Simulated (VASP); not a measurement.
Given:

```
Nb
1.0
   -1.65270     1.70228     1.65270
    1.65270    -1.70228     1.65270
    1.65270     1.70228    -1.65270
Nb
1
Direct
  0.00000   0.00000   0.00000
```

These are PBE GGA, VASP's PBE PAW potentials (set 64) (plane waves; VASP) values and carry that method's errors. Settings: 480 eV cut-off, 14×14×14 Γ-centred mesh, first-order Methfessel-Paxton smearing of 0.10 eV, potentials Nb_sv.

Give the stress tensor in GPa (positive for a compressed cell).

```
-3.28   0.00   0.00
 0.00  -6.01   0.00
 0.00   0.00  -3.28
```
The pressure is its mean diagonal, -4.19 GPa.

The compound is Nb in the bcc structure. This cell was strained or had an atom moved on purpose.
